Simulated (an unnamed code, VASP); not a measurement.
## W (Li/W(110)): VASP beside the unnamed code

Aim: how closely do two programs agree when they are given the same cell, functional and k mesh? The cell is taken from a series of runs on this material, whose earlier steps may have relaxed, scaled, displaced or heated it; both programs get it as it stands.

Main program and level: unnamed code; plane waves, with VASP 6.6.1 beside it; PBE.

**1. Set-up**

The cell holds 16 atoms: 16 W. Its edges and angles: a = 5.473 Å, b = 5.473 Å, c = 27.302 Å, α = 90.0°, β = 90.0°, γ = 70.5°. Vacuum lies along c.

**2. The unnamed code: single point, PBE**

The unnamed code runs on its default PAW (the set named soft_2) files.

A single point takes one fixed geometry, so differences don't come from the geometry; what else differs is listed under the comparison.

The input, input.yaml:

```yaml
crystal:
  lattice:
    - [4.468914857, -3.16, 0.0]
    - [4.468914857, 3.16, 0.0]
    - [0.0, 0.0, 27.3019646541]
  atoms:
    - { symbol: W, position: [0.0, 0.0, 0.3296466065] }
    - { symbol: W, position: [0.25, 0.25, 0.4114889742] }
    - { symbol: W, position: [0.0, 0.0, 0.4945948221] }
    - { symbol: W, position: [0.2477120819, 0.2477120819, 0.576307089] }
    - { symbol: W, position: [0.0, 0.5, 0.3296466065] }
    - { symbol: W, position: [0.25, 0.75, 0.4114889742] }
    - { symbol: W, position: [0.0, 0.5, 0.4945835513] }
    - { symbol: W, position: [0.2546512886, 0.7453487114, 0.5747343102] }
    - { symbol: W, position: [0.5, 0.0, 0.3296466065] }
    - { symbol: W, position: [0.75, 0.25, 0.4114889742] }
    - { symbol: W, position: [0.5, 0.0, 0.4945835513] }
    - { symbol: W, position: [0.7453487114, 0.2546512886, 0.5747343102] }
    - { symbol: W, position: [0.5, 0.5, 0.3296466065] }
    - { symbol: W, position: [0.75, 0.75, 0.4114889742] }
    - { symbol: W, position: [0.5, 0.5, 0.494166857] }
    - { symbol: W, position: [0.7522879181, 0.7522879181, 0.576307089] }
kpoints:
  mp_grid: { grid: [6, 6, 1] }
hamiltonian:
  xc: pbe
scf:
  occupations: { method: fermi_dirac, width: 0.1 }
  convergence: { dr2_threshold: 1.0e-08 }
efield:
  axis: 3
  dipole_correction: true
  ramp_position: 0.97
  ramp_width: 0.06
output:
  write_potential: true
  write_density: true
  volumetric_format: npy
```

Run with:

```bash
$ dft run input.yaml --threads 4 --pin off --max-ram 6144MiB --backend cpu --events-out ev --progress --plain --runs-dir out
```

Numbers of over 12 decimals in the logs are rounded to 6 here.

The log of the run:

```text
Engine: dft, aarch64-unknown-linux-gnu
Pseudopotentials: kind: paw
Pseudopotential: W, paw, valence charge 14, recommended cutoff 420 eV (normal), W.paw
Functional definition: PBE
  parameter kappa = 0.804
  parameter beta = 0.066725
  exchange = pbe_x(kappa = kappa, mu = beta*pi^2/3)
  correlation = pbe_c(beta = beta)
Crystal: 16 atoms, lattice volume = 771.104 Å³
Basis set: ecut = 420 eV, 15123 PW (Γ)
Bands: 135, of which v1, the nominal top of the filled ones, is band 112 counted from 1 (111 counted from 0)
Symmetry: 4 space group operations
Space group: Cmm2 (ITA 35), of the structure as read, at distance tolerance 9.2e-5 Å
k-points: 13 of 36
Non-local potential: W, projectors of the file, l = 0: 3, l = 1: 2, l = 2: 2, l = 3: 1
PAW form: soft (Blöchl's): semilocal exchange-correlation on the pseudo side does not see the compensation charge
PAW one-centre angular grid: W, 590 points (default); XC on 64 Gauss nodes
Initial density: superposition of atomic densities (neutral atoms: chi_scale 0, normalization atom), corrected by the library's trained network
Initial wavefunctions: pseudopotential atomic-orbital guess
Functional: x = pbe(κ = 0.804, μ = 0.219515), c = pbe(β = 0.066725)
SCF iter   1: F=—  HF=-166146.207713 eV  |F-HF|=—  |Δ(HF+E_count)|=         —  Δρ=9.33e-3  dr2=8.18e0  ethr=1.77e-3  p=0.003 e·Å  D=7.56e-4 V/Å  ΔV_dip=-0.02 eV  dr2_dipole=8.17e-4  V_vac-E_F(+/−)=5.03/5.05 eV  ⟨swp⟩=9.6  Hψ=8856  notcnv=0
efield: sawtooth ramp at fractional position 0.9700 (set: `efield.ramp_position`, or a place that a band, a saddle search or an elastic batch's reference lends), width 0.0600; the density the first Hamiltonian is built on has a dipole p = 0.003 e·Å; the dipole correction subtracts the counter field D = 7.56e-4 V/Å, which shifts the + side's vacuum level by -0.02 eV against the − side's; the planar-averaged density in the ramp window peaks in size at 1.1e-5 e/Å³
preconditioner: auto → LDOS  [metal: Δε(μ)=0.012 eV  Ē_g=4.583 eV  σ=0.100 eV  W_gap=0.03  n_scr=134 (ndim 8)  ℏωp=13.1 eV  f_vac=0.600  D(μ)=12.60/eV (n_scr^D=76)  β→1.0]
SCF iter   2: F=—  HF=-166145.871610 eV  |F-HF|=—  |Δ(HF+E_count)|=   3.36e-1  Δρ=3.81e-3  dr2=7.00e-1  ethr=1.77e-3  p=0.004 e·Å  D=9.99e-4 V/Å  ΔV_dip=-0.03 eV  dr2_dipole=1.48e-5  V_vac-E_F(+/−)=4.88/4.90 eV  ⟨swp⟩=3.6  Hψ=2566  notcnv=0
SCF iter   3: F=—  HF=-166145.837000 eV  |F-HF|=—  |Δ(HF+E_count)|=   3.46e-2  Δρ=6.30e-4  dr2=1.31e-2  ethr=3.12e-4  p=0.004 e·Å  D=1.03e-3 V/Å  ΔV_dip=-0.03 eV  dr2_dipole=4.02e-6  V_vac-E_F(+/−)=4.87/4.90 eV  ⟨swp⟩=2.1  Hψ=2414  notcnv=0
SCF iter   4: F=—  HF=-166145.836804 eV  |F-HF|=—  |Δ(HF+E_count)|=   1.96e-4  Δρ=2.20e-4  dr2=1.02e-3  ethr=5.86e-6  p=0.004 e·Å  D=1.02e-3 V/Å  ΔV_dip=-0.03 eV  dr2_dipole=3.24e-7  V_vac-E_F(+/−)=4.87/4.90 eV  ⟨swp⟩=3.0  Hψ=2987  notcnv=0
SCF iter   5: F=—  HF=-166145.836724 eV  |F-HF|=—  |Δ(HF+E_count)|=   7.99e-5  Δρ=7.68e-5  dr2=2.99e-5  ethr=4.54e-7  p=0.004 e·Å  D=1.04e-3 V/Å  ΔV_dip=-0.03 eV  dr2_dipole=1.24e-7  V_vac-E_F(+/−)=4.87/4.90 eV  ⟨swp⟩=2.7  Hψ=2477  notcnv=0
SCF iter   6: F=—  HF=-166145.836772 eV  |F-HF|=—  |Δ(HF+E_count)|=   4.85e-5  Δρ=2.17e-5  dr2=6.02e-6  ethr=1.33e-8  p=0.005 e·Å  D=1.06e-3 V/Å  ΔV_dip=-0.03 eV  dr2_dipole=2.88e-9  V_vac-E_F(+/−)=4.87/4.90 eV  ⟨swp⟩=3.7  Hψ=4076  notcnv=0
SCF iter   7: F=—  HF=-166145.837547 eV  |F-HF|=—  |Δ(HF+E_count)|=   7.74e-4  Δρ=6.51e-6  dr2=6.43e-7  ethr=2.69e-9  p=0.005 e·Å  D=1.06e-3 V/Å  ΔV_dip=-0.03 eV  dr2_dipole=1.24e-10  V_vac-E_F(+/−)=4.87/4.90 eV  ⟨swp⟩=2.6  Hψ=3230  notcnv=0
SCF iter   8: F=—  HF=-166145.837547 eV  |F-HF|=—  |Δ(HF+E_count)|=   8.51e-7  Δρ=2.62e-6  dr2=1.03e-7  ethr=2.87e-10  p=0.005 e·Å  D=1.07e-3 V/Å  ΔV_dip=-0.03 eV  dr2_dipole=5.83e-12  V_vac-E_F(+/−)=4.87/4.90 eV  ⟨swp⟩=3.3  Hψ=3679  notcnv=0
SCF iter   9: F=—  HF=-166145.837547 eV  |F-HF|=—  |Δ(HF+E_count)|=   2.47e-9  Δρ=8.95e-7  dr2=1.11e-8  ethr=4.58e-11  p=0.005 e·Å  D=1.07e-3 V/Å  ΔV_dip=-0.03 eV  dr2_dipole=3.81e-11  V_vac-E_F(+/−)=4.87/4.90 eV  ⟨swp⟩=2.9  Hψ=3774  notcnv=0
SCF iter  10: F=-166145.837547 eV  HF=-166145.837547 eV  |F-HF|=3.20e-10  |Δ(HF+E_count)|=   2.71e-9  Δρ=3.14e-7  dr2=1.89e-9  ethr=4.46e-12  p=0.005 e·Å  D=1.07e-3 V/Å  ΔV_dip=-0.03 eV  dr2_dipole=4.85e-12  V_vac-E_F(+/−)=4.87/4.90 eV  ⟨swp⟩=7.7  Hψ=4608  notcnv=0
SCF 1 converged in 10 iterations: F = -166145.837547 eV  dr2 = 1.89e-9
  greatest PAW one-centre occupation: 1.000 electrons in one spin orbital (limit 2), on the W atom at site 0 (counted from 0), in its partial waves of l = 0
WARN: The output density's exchange-correlation potential varies sharply where the density is thin. Do not read a vacuum level from v_tot or v_xc, or from such a field of the output density. On a cell that repeats whose density bears no net charge and no dipole along the vacuum's axis use v_es (v_loc + v_h of the components); under efield.dipole_correction with no amplitude use v_es + v_field, which holds any externa [...]
SCF converged after 10 iterations
Free energy (F): -166145.837547 eV
Harris-Foulkes:  -166145.837547 eV  (|F-HF|=3.20e-10)
Internal energy: -166145.437064 eV  (E = F + TS)
E sigma→0 (E₀):  -166145.637306 eV
Entropy (-TS):   -0.400483 eV (-25.030 meV/atom)
Fermi energy:    4.239941 eV
Dipole field:    D = 0.001069 V/Å  (p = 0.004557 e·Å, saw-weighted, corrected)
Work function:   Φ+ = 4.8678 eV   Φ− = 4.8970 eV
Levels:          The Fermi level and band energies are counted from a zero that moves with the ramp; work functions are not
--- Per-component energies (eV) ---
  E_band       = -5379.723041
  E_kinetic    = 7168.596468
  E_local      = -345661.070723  (includes V_loc(G=0)·N_el)
  E_nonlocal   = 18.136113
  E_hartree    = 169444.833156
  E_xc         = -4252.913353
  E_vxc        = -3796.684637  (∫ρ·V_xc dr)
  E_paw        = -136999.621550  (= ΣΔE_a)
  E_vpaw       = -1998.671336  (= ΣTr[D̂ρ^β])
  E_aug_tail   = -0.000931  (compensation charges beyond the density's cutoff)
  E_efield     = 0.000002  (sawtooth field / dipole correction)
  E_vefield    = 0.308790  (∫n·V_field dr)
  E_ewald      = 144136.603754
  E_smearing   = -0.400483  (= −TS)
  E_closure    = -0.000000  (closes the sum)
  Σ components = -166145.837547   (vs F -166145.837547, Δ=0.00e0)
--- Band table (eV; the first three rows and the last of 13) ---
  k-point 0: bands = [... 108 lower, 4.8752, 4.9503, 4.9600, 4.9629, 4.9651, 5.0933, 5.3051, 5.3696, ... 19 higher]
  k-point 1: bands = [... 108 lower, 4.2917, 4.3676, 4.4808, 4.5427, 4.7667, 5.3125, 5.4467, 5.4558, ... 19 higher]
  k-point 2: bands = [... 108 lower, 3.4572, 3.8121, 3.9535, 4.2615, 4.3345, 4.5185, 4.7398, 4.9568, ... 19 higher]
  k-point 12: bands = [... 108 lower, 3.4403, 3.4529, 3.4564, 3.6132, 3.6687, 3.6904, 3.8600, 3.8803, ... 19 higher]
```

Run time: 64 s. Hardware: 4 threads of Arm Neoverse V1, shared host; peak memory 2.8 GiB.

(Continued in part 2 of 2.)

[Lines on the potential files, build, host, timing and source positions are cut from VASP's logs without a mark.]

[Logs are printed without paths, hosts, clocks, repeated set-up lines and the standing remarks that a program may print on its own settings, such as how far it seeks lower states.]

[Hosts, paths, dates, database ids (printed as entryN), source tags and the programs' standing remarks are cut or masked in the printed files.]

[VASP runs that did not converge can be left out without a line of their own.]
